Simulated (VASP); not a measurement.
# SrHC (P1) in VASP: single point with r2SCAN

Aim: the single point of SrHC with r2SCAN.

All numbers are computed with VASP 6.6.1; they aren't measurements. Logs are shortened: lines on timing, memory, paths and dates and some standing lists are left out, and cuts for length are marked.

### Step 1. The crystal as given

The typed cell holds 6 atoms: a = 3.675 Å, b = 3.599 Å, c = 7.073 Å, α = 89.27°, β = 89.96°, γ = 89.96°.

The cell was built by a generator and needn't be a form met in nature.

### Step 2. Single point, r2SCAN

POSCAR

```
SrHC
1.0
    3.6745676000      0.0011094900      0.0013987400
    0.0011094900      3.5994247600      0.0232193700
    0.0027044400      0.0448882800      7.0732689200
Sr H C
2 2 2
Direct
    0.9957480000      0.5030350000      0.1986410000
    0.4900210000      0.0007340000      0.8009060000
    0.0092370000      0.9911530000      0.9931050000
    0.4993740000      0.4968830000      0.0054190000
    0.0016300000      0.5018810000      0.7003870000
    0.5028670000      0.0094980000      0.2985540000
```

INCAR.step1

```
  PREC = Accurate
  ENCUT = 520
  ISMEAR = -5
  SIGMA = 0.1548
  LREAL = False
  LASPH = True
  NELM = 100
  GGA = PE
  ALGO = Normal
  EDIFF = 1E-4
  LWAVE = True
  LCHARG = False
```

INCAR.step2

```
  PREC = Accurate
  ENCUT = 520
  EDIFF = 1E-6
  ISMEAR = 1
  SIGMA = 0.1548
  LREAL = False
  LASPH = True
  NELM = 100
  ALGO = Normal
  ISIF = 2
  LWAVE = False
  LCHARG = False
  METAGGA = R2SCAN
  LMIXTAU = True
  LORBIT = 11
  ISTART = 1
```

KPOINTS

```
Automatic mesh
0
Gamma
  5 5 3
  0.5 0.5 0
```

Potentials or basis: VASP PAW PBE potentials, release 64 (Sr_sv, H, C).

On the command line:

```sh
$ cat potpaw_PBE.64/Sr_sv/POTCAR potpaw_PBE.64/H/POTCAR potpaw_PBE.64/C/POTCAR > POTCAR
$ cp INCAR.step1 INCAR
$ mpirun -np 1 vasp_std > vasp.out
$ cp INCAR.step2 INCAR
$ mpirun -np 1 vasp_std > vasp.out
```

OUTCAR:

```text
PREC = Accurate
   ENCUT = 520
   EDIFF = 1E-6
   ISMEAR = 1
   LREAL = False
   LASPH = True
   NELM = 100
   ISIF = 2
   METAGGA = R2SCAN
   LORBIT = 11
   ISTART = 1

 ion  position               nearest neighbor table
   1  0.996  0.503  0.199-   3 2.27   4 2.28   4 2.30   3 2.36   6 2.63   6 2.66   6 2.67   6 2.71
                             5 3.52   5 3.55   2 3.78   2 3.80   2 3.82   2 3.84   2 4.95   2 4.97
   2  0.490  0.001  0.801-   3 2.23   4 2.31   4 2.31   3 2.34   5 2.64   5 2.64   5 2.69   5 2.70
                             6 3.52   6 3.55   1 3.78   1 3.80   1 3.82   1 3.84   1 4.95   1 4.97
   3  0.009  0.991  0.993-   2 2.23   1 2.27   2 2.34   1 2.36
   4  0.499  0.497  0.005-   1 2.28   1 2.30   2 2.31   2 2.31
   5  0.002  0.502  0.700-   2 2.64   2 2.64   2 2.69   2 2.70   1 3.52   1 3.55
   6  0.503  0.009  0.299-   1 2.63   1 2.66   1 2.67   1 2.71   2 3.52   2 3.55

  LATTYP: Found a triclinic cell.
 ALAT       =     7.0734118703
 B/A-ratio  =     0.5088774539
 C/A-ratio  =     0.5194901840
 COS(alpha) =     0.0006126212
 COS(beta)  =     0.0007649015
 COS(gamma) =     0.0127966341

  Lattice vectors:

 A1 = (  -0.0027044400,  -0.0448882800,  -7.0732689200)
 A2 = (  -0.0011094900,  -3.5994247600,  -0.0232193700)
 A3 = (  -3.6745676000,  -0.0011094900,  -0.0013987400)

Analysis of symmetry for initial positions (statically):
=====================================================================
 Subroutine PRICEL returns:
 Original cell was already a primitive cell.

 Routine SETGRP: Setting up the symmetry group for a
 triclinic supercell.

 Subroutine GETGRP returns: Found  1 space group operations
 (whereof  1 operations were pure point group operations)
 out of a pool of  2 trial point group operations.

The static configuration has the point symmetry C_1 .

Analysis of symmetry for dynamics (positions and initial velocities):
=====================================================================
 Subroutine PRICEL returns:
 Original cell was already a primitive cell.

 Routine SETGRP: Setting up the symmetry group for a
 triclinic supercell.

 Subroutine GETGRP returns: Found  1 space group operations
 (whereof  1 operations were pure point group operations)
 out of a pool of  2 trial point group operations.

The dynamic configuration has the point symmetry C_1 .

 Subroutine INISYM returns: Found  1 space group operations
 (whereof  1 operations are pure point group operations),
 and found     1 'primitive' translations

----------------------------------------------------------------------------------------

                                     Primitive cell

  volume of cell :      93.5495

  direct lattice vectors                    reciprocal lattice vectors
     3.674567600  0.001109490  0.001398740     0.272140928 -0.000083217 -0.000103524
     0.001109490  3.599424760  0.023219370    -0.000083217  0.277833570 -0.001763152
     0.002704440  0.044888280  7.073268920    -0.000053543 -0.000912026  0.141383156

  length of vectors
     3.674568034  3.599499823  7.073411870     0.272140961  0.277839177  0.141386108

  position of ions in fractional coordinates (direct lattice)
     0.995748000  0.503035000  0.198641000
     0.490021000  0.000734000  0.800906000
     0.009237000  0.991153000  0.993105000
     0.499374000  0.496883000  0.005419000
     0.001630000  0.501881000  0.700387000
     0.502867000  0.009498000  0.298554000

  ion indices of the primitive-cell ions
   primitive index   ion index
                 1           1
                 2           2
                 3           3
                 4           4
                 5           5
                 6           6

----------------------------------------------------------------------------------------

 KPOINTS: Automatic mesh

Automatic generation of k-mesh.
 Grid dimensions read from file:
 generate k-points for:    5    5    3

 Generating k-lattice:

  Cartesian coordinates                     Fractional coordinates (reciprocal lattice)
     0.054428186 -0.000016643 -0.000020705     0.200000000  0.000000000  0.000000000
    -0.000016643  0.055566714 -0.000352630     0.000000000  0.200000000  0.000000000
    -0.000017848 -0.000304009  0.047127719     0.000000000  0.000000000  0.333333333

  Length of vectors
     0.054428192  0.055567835  0.047128703

  Shift w.r.t. Gamma in fractional coordinates (k-lattice)
     0.500000000  0.500000000  0.000000000

 Subroutine IBZKPT returns following result:
 ===========================================

 Found     38 irreducible k-points:

 Following reciprocal coordinates:
            Coordinates               Weight
  0.100000  0.100000 -0.000000      2.000000
  0.300000  0.100000  0.000000      2.000000
  0.500000  0.100000  0.000000      2.000000
 -0.300000  0.100000  0.000000      2.000000
 -0.100000  0.100000  0.000000      2.000000
  0.100000  0.300000  0.000000      2.000000
[... 16 lines left out ...]
 -0.100000  0.300000  0.333333      2.000000
  0.100000  0.500000  0.333333      2.000000
 [... further k-points ...]
   k-points           NKPTS =     38   k-points in BZ     NKDIM =     38   number of bands    NBANDS=     19
   number of dos      NEDOS =    301   number of ions     NIONS =      6
   total plane-waves  NPLWV =  42336
   dimension x,y,z NGX =    28 NGY =   28 NGZ =   54
   dimension x,y,z NGXF=    56 NGYF=   56 NGZF=  108
   ions per type =               2   2   2
   NGX,Y,Z   is equivalent  to a cutoff of  12.67, 12.93, 12.69 a.u.
   NGXF,Y,Z  is equivalent  to a cutoff of  25.34, 25.86, 25.38 a.u.
 SYSTEM =  unknown system
   PREC   = accura    normal or accurate (medium, high low for compatibility)
   ISTART =      1    job   : 0-new  1-cont  2-samecut
   ICHARG =      0    charge: 1-file 2-atom 10-const
   ISPIN  =      1    spin polarized calculation?
   LNONCOLLINEAR =      F non collinear calculations
   LSORBIT =      F    spin-orbit coupling
   LASPH  =      T    aspherical Exc in radial PAW
   ENCUT  =  520.0 eV  38.22 Ry    6.18 a.u.   6.83  6.69 13.15*2*pi/ulx,y,z
   NELM   =    100;   NELMIN=  2; NELMDL=  0     # of ELM steps
   EDIFF  = 0.1E-05   stopping-criterion for ELM
   LREAL  =      F    real-space projection
   EDIFFG = 0.1E-04   stopping-criterion for IOM
   NSW    =      0    number of steps for IOM
   IBRION =     -1    ionic relax: 0-MD 1-quasi-New 2-CG
   NFREE  =      0    steps in history (QN), initial steepest desc. (CG)
   ISIF   =      2    stress and relaxation
   ISYM   =      2    0-nonsym 1-usesym 2-fastsym
   POTIM  = 0.5000    time-step for ionic-motion
   TEBEG  =    0.0;   TEEND  =   0.0 temperature during run
   PSTRESS=    0.0 pullay stress
   NELECT =      30.0000    total number of electrons
   NUPDOWN=      -1.0000    fix difference up-down
   EMIN   =  10.00;   EMAX   =-10.00  energy-range for DOS
   EFERMI =   0.00;   METHOD = LEGACY
   ISMEAR =     1;   SIGMA  =   0.15  broadening in eV -4-tet -1-fermi 0-gaus
   EFERMI_NEDOS =   21; number of points for ismear=-14 and -15
   IALGO  =     38    algorithm
   IMIX   =      4    mixing-type and parameters
     AMIX     =   0.40;   BMIX     =  1.00
     AMIX_MAG =   1.60;   BMIX_MAG =  1.00
  volume/ion in A,a.u.               =      15.59       105.22
  Fermi-wavevector in a.u.,A,eV,Ry     =   1.120559  2.117549 17.084187  1.255652
  Thomas-Fermi vector in A             =   2.257206
   LORBIT       =     11    0 simple, 1 ext, 2 COOP (PROOUT), +10 PAW based schemes
   METAGGA = R2SCAN    functional components
   LHFCALC =     F    Hartree Fock is set to
   AEXX    =    0.0000 exact exchange contribution
   IVDW    =     0    specifies the selected vdW correction
   LEPSILON=     F    determine dielectric tensor
   LRPA    =     F    only Hartree local field effects (RPA)
 non-spin polarized calculation
 Methfessel and Paxton  Order N= 1 SIGMA  =   0.15
  energy-cutoff  :      520.00
  volume of cell :       93.55
 maximum number of plane-waves:      2538
   NGX = 13   NGY = 13   NGZ = 27

 number of electron      29.9999999 magnetization

 Free energy of the ion-electron system (eV)
  ---------------------------------------------------
  ext. energy  EPLUGINS =         0.00000000
  ---------------------------------------------------
  free energy    TOTEN  =       -48.27662902 eV

  energy without entropy =      -48.26919486  energy(sigma->0) =      -48.27415097

 E-fermi :   1.0491     XC(G=0):  -9.7979

 val. band max:        1.0292711161   @ k =  -0.3000  -0.1000   0.3333
 cond. band min:       1.0494623632   @ k =  -0.3000   0.1000   0.3333
 fundamental gap:      0.0201912471
 Fermi energy:         1.0491494683

 k-point     1 :       0.1000    0.1000   -0.0000
  band No.  band energies     occupation
      1     -33.0335      2.00000
      2     -32.9809      2.00000
      3     -14.9036      2.00000
      4     -14.5425      2.00000
      5     -14.4486      2.00000
      6     -14.3929      2.00000
[... 11 lines left out ...]
     18       1.9112     -0.00000
     19       5.9839      0.00000

 k-point     2 :       0.3000    0.1000    0.0000
  band No.  band energies     occupation
      1     -32.9993      2.00000
      2     -32.9663      2.00000
      3     -14.9411      2.00000
      4     -14.9317      2.00000
      5     -14.6594      2.00000
      6     -14.4254      2.00000
[... 476 lines left out ...]
 k-point    24 :       0.1000    0.5000    0.3333
  band No.  band energies     occupation
      1     -32.9628      2.00000
      2     -32.9556      2.00000
      3     -15.1907      2.00000
      4     -15.1849      2.00000
      5     -14.5028      2.00000
      6     -14.4831      2.00000
[... 11 lines left out ...]
     18       1.8210     -0.00000
     19       7.4493      0.00000

 [... further k-points ...]

------------------------ aborting loop because EDIFF is reached ----------------------------------------

  FORCE on cell =-STRESS in cart. coord.  units (eV):
  Direction    XX          YY          ZZ          XY          YZ          ZX
  --------------------------------------------------------------------------------------
  -------------------------------------------------------------------------------------
  Total        7.3740409      6.0426063     -1.1317745      0.0138912     -0.3495242     -0.3156705
  in kB      126.2916084    103.4887767    -19.3833510      0.2379079     -5.9861310     -5.4063353
  external PRESSURE =      70.1323447 kB  Pullay stress =       0.0000000 kB

 VOLUME and BASIS-vectors are now :
 -----------------------------------------------------------------------------
  energy-cutoff  :      520.00
  volume of cell :       93.55
      direct lattice vectors                 reciprocal lattice vectors
     3.674567600  0.001109490  0.001398740     0.272140928 -0.000083217 -0.000103524
     0.001109490  3.599424760  0.023219370    -0.000083217  0.277833570 -0.001763152
     0.002704440  0.044888280  7.073268920    -0.000053543 -0.000912026  0.141383156

 POSITION                                       TOTAL-FORCE (eV/Angst)
 -----------------------------------------------------------------------------------
      3.66004      1.82066      1.41811         0.173866     -0.087378      1.348084
      1.80278      0.03914      5.66573         0.475101      0.034576     -1.376490
      0.03773      3.61217      7.04753        -0.265541      0.187054      0.048618
      1.83555      1.78929      0.05057        -0.034730     -0.069908     -0.012898
      0.00844      1.83792      4.96568        -0.200247      0.044052      0.097187
      1.84864      0.04815      2.11268        -0.148448     -0.108396     -0.104501
 -----------------------------------------------------------------------------------
    total drift:                               -0.000166      0.000131     -0.000319

  FREE ENERGIE OF THE ION-ELECTRON SYSTEM (eV)
  ---------------------------------------------------
  free  energy   TOTEN  =       -48.2766290230 eV

  energy  without entropy=      -48.2691948634  energy(sigma->0) =      -48.27415097

 total charge

# of ion       s       p       d       tot
------------------------------------------
    1        2.028   5.889   0.320   8.237
    2        2.028   5.890   0.321   8.239
    3        0.552   0.004   0.000   0.556
    4        0.551   0.003   0.000   0.555
    5        1.001   1.106   0.000   2.107
    6        1.001   1.107   0.000   2.108
--------------------------------------------------
tot          7.160  13.999   0.642  21.801
```

It took 5.5 min on 1 thread of Intel Xeon Platinum 8375C at 2.90GHz (Ice Lake), shared host; peak memory 0.25 GiB.

Results:

- Free energy: -48.2766 eV
- Pressure: 7.0 GPa
- Largest force: 1.457 eV/Å
- Band gap on the k mesh: none (metal or under the smearing width)
- Valence electrons inside the program's atomic spheres: Sr 8.24; H 0.56; C 2.11

Forces in eV/Å, atoms in the order of the input:
```
Sr   0.174 -0.087  1.348
Sr   0.475  0.035 -1.376
H   -0.266  0.187  0.049
H   -0.035 -0.070 -0.013
C   -0.200  0.044  0.097
C   -0.148 -0.108 -0.105
```

Levels at points of the mesh, in eV from the Fermi level:
```
           k point  band 12  band 13  band 14  band 15  band 16  band 17  band 18  band 19
(0.50, 0.50, 0.00)    -1.84    -0.57    -0.57     0.03     0.04     0.12     0.12     6.07
```

Caveat: the PAW data sets were made with another functional, which shifts forces and pressure a little; tetrahedron occupations give inexact forces and stress in metals.
